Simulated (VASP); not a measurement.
These are PBE GGA, VASP's PBE PAW potentials (set 64) (plane waves; VASP 6.6.1) values and carry that method's errors.

A VASP calculation is set up with these files.

**KPOINTS**
```
K-points
0
Gamma
 6 6 6
0 0 0
```

### INCAR
```
SYSTEM = CdTe
PREC = Accurate; ENCUT = 480; LREAL = F
LASPH = T
EDIFF = 1E-7; NELM = 100; ALGO = Normal
LMAXMIX = 4
ISMEAR = 0; SIGMA = 0.05
GGA = PE
ISIF = 2
LWAVE = F; LCHARG = F
```

POSCAR:
```
CdTe
4.6726980
  0.0000000000   0.7071067413   0.7071067413
  0.7071067413   0.0000000000   0.7071067413
  0.7071067413   0.7071067413   0.0000000000
Cd Te
1 1
Direct
  1.0000000000   0.0000000000   0.0000000000
  0.2273009034   0.2726990966   0.2273009034
```

POTCAR, in this order: Cd Te (PBE.64 set). Program: vasp_std.

What VASP printed:

**OUTCAR**
```
 ion  position               nearest neighbor table
   1  0.000  0.000  0.000-   2 2.78   2 2.78   2 2.95   2 2.95
   2  0.227  0.273  0.227-   1 2.78   1 2.78   1 2.95   1 2.95
  LATTYP: Found a face centered cubic cell.
 ALAT       =     6.6081925114
 Subroutine PRICEL returns:
 Original cell was already a primitive cell.
 Subroutine GETGRP returns: Found  4 space group operations
The static configuration has the point symmetry C_2v.
The dynamic configuration has the point symmetry C_2v.
 Subroutine INISYM returns: Found  4 space group operations
 Subroutine IBZKPT returns following result:
 Found     46 irreducible k-points:

 Following reciprocal coordinates:
            Coordinates               Weight
  0.000000  0.000000  0.000000      1.000000
  0.166667  0.000000  0.000000      4.000000
  0.000000  0.166667  0.000000      4.000000
  0.333333  0.000000  0.000000      4.000000
  0.000000  0.333333  0.000000      4.000000
  0.500000  0.000000  0.000000      2.000000
  0.000000  0.500000  0.000000      2.000000
  0.166667  0.166667  0.000000      4.000000
  0.166667  0.000000  0.166667      2.000000
...
```

### OSZICAR
```
       N       E                     dE             d eps       ncg     rms          rms(c)
DAV:   1     0.989754664544E+02    0.98975E+02   -0.79980E+03  1196   0.112E+03
DAV:   2    -0.106365562799E+01   -0.10004E+03   -0.96518E+02  1351   0.269E+02
DAV:   3    -0.496774466552E+01   -0.39041E+01   -0.38965E+01  1441   0.569E+01
DAV:   4    -0.500591570065E+01   -0.38171E-01   -0.38168E-01  1673   0.490E+00
DAV:   5    -0.500607039309E+01   -0.15469E-03   -0.15469E-03  1436   0.271E-01    0.525E+00
DAV:   6    -0.477797281786E+01    0.22810E+00   -0.47967E-01  1376   0.877E+00    0.431E+00
DAV:   7    -0.476213763137E+01    0.15835E-01   -0.12180E-01  1401   0.254E+00    0.169E+00
DAV:   8    -0.476297197790E+01   -0.83435E-03   -0.10646E-02  1246   0.141E+00    0.488E-01
DAV:   9    -0.476332545958E+01   -0.35348E-03   -0.10966E-03  1426   0.380E-01    0.105E-01
DAV:  10    -0.476339057626E+01   -0.65117E-04   -0.13400E-04  1251   0.126E-01    0.545E-02
DAV:  11    -0.476343692915E+01   -0.46353E-04   -0.92457E-05  1269   0.682E-02    0.369E-02
DAV:  12    -0.476343568270E+01    0.12464E-05   -0.37197E-06  1428   0.173E-02    0.212E-02
DAV:  13    -0.476343549520E+01    0.18751E-06   -0.74163E-07  1291   0.461E-03    0.126E-02
DAV:  14    -0.476343551567E+01   -0.20476E-07   -0.92205E-07  1281   0.670E-03
   1 F= -.47634355E+01 E0= -.47634355E+01  d E =-.844354E-15
```

File OUTCAR:
```
------------------------ aborting loop because EDIFF is reached ----------------------------------------
  FORCE on cell =-STRESS in cart. coord.  units (eV):
  Direction    XX          YY          ZZ          XY          YZ          ZX
  --------------------------------------------------------------------------------------
  Total        0.2890513      0.1627692      0.2890513     -0.0000000      0.0000000      0.7268338
  in kB        6.4194441      3.6148869      6.4194441     -0.0000000      0.0000000     16.1420101
  external PRESSURE =       5.4845917 kB  Pullay stress =       0.0000000 kB
  volume of cell :       72.14
      direct lattice vectors                 reciprocal lattice vectors
     0.000000000  3.304096256  3.304096256    -0.151327310  0.151327310  0.151327310
     3.304096256  0.000000000  3.304096256     0.151327310 -0.151327310  0.151327310
     3.304096256  3.304096256  0.000000000     0.151327310  0.151327310 -0.151327310
 POSITION                                       TOTAL-FORCE (eV/Angst)
 -----------------------------------------------------------------------------------
      0.00000      0.00000      0.00000        -0.000000     -0.571729     -0.000000
      1.65205      1.50205      1.65205         0.000000      0.571729      0.000000
 -----------------------------------------------------------------------------------
    total drift:                               -0.000001     -0.000019     -0.000001
  FREE ENERGIE OF THE ION-ELECTRON SYSTEM (eV)
  ---------------------------------------------------
  free  energy   TOTEN  =        -4.7634355157 eV

  energy  without entropy=       -4.7634355157  energy(sigma->0) =       -4.76343552
```
(Selected blocks of OUTCAR.)

File OUTCAR:
```
 val. band max:        1.9356011970   @ k =   0.0000   0.0000   0.0000

 cond. band min:       2.4515091875   @ k =   0.0000   0.0000   0.0000


 Fermi energy:         2.1963846227

 k-point     1 :       0.0000    0.0000    0.0000
  band No.  band energies     occupation
      1      -9.0421      2.00000
      2      -6.3473      2.00000
      3      -6.2830      2.00000
      4      -6.2389      2.00000
      5      -6.0742      2.00000
      6      -6.0673      2.00000
      7       1.6928      2.00000
      8       1.8483      2.00000
      9       1.9356      2.00000
     10       2.4515      0.00000
     11       6.4136      0.00000
     12       6.4641      0.00000
     13       6.6098      0.00000

 k-point     2 :       0.1667    0.0000    0.0000
  band No.  band energies     occupation
      1      -8.9596      2.00000
      2      -6.3315      2.00000
      3      -6.2694      2.00000
      4      -6.1689      2.00000
      5      -6.0748      2.00000
      6      -6.0641      2.00000
      7       0.2715      2.00000
      8       1.4953      2.00000
      9       1.7189      2.00000
     10       3.5010      0.00000
     11       6.4806      0.00000
     12       6.6999      0.00000
     13       6.9392      0.00000

 k-point     3 :       0.0000    0.1667    0.0000
  band No.  band energies     occupation
      1      -8.9508      2.00000
      2      -6.3110      2.00000
      3      -6.2245      2.00000
      4      -6.2193      2.00000
      5      -6.0753      2.00000
      6      -6.0700      2.00000
      7       0.0631      2.00000
      8       1.5678      2.00000
      9       1.7426      2.00000
     10       3.6201      0.00000
     11       6.5470      0.00000
     12       6.6910      0.00000
     13       6.9544      0.00000

 k-point     4 :       0.3333    0.0000    0.0000
  band No.  band energies     occupation
      1      -8.7952      2.00000
      2      -6.3026      2.00000
      3      -6.2540      2.00000
...
```

Unless said otherwise, spin-orbit coupling is left out, though it shifts the bands of the heavy elements here.

The compound is CdTe in the zinc blende structure. This cell was strained or had an atom moved on purpose.
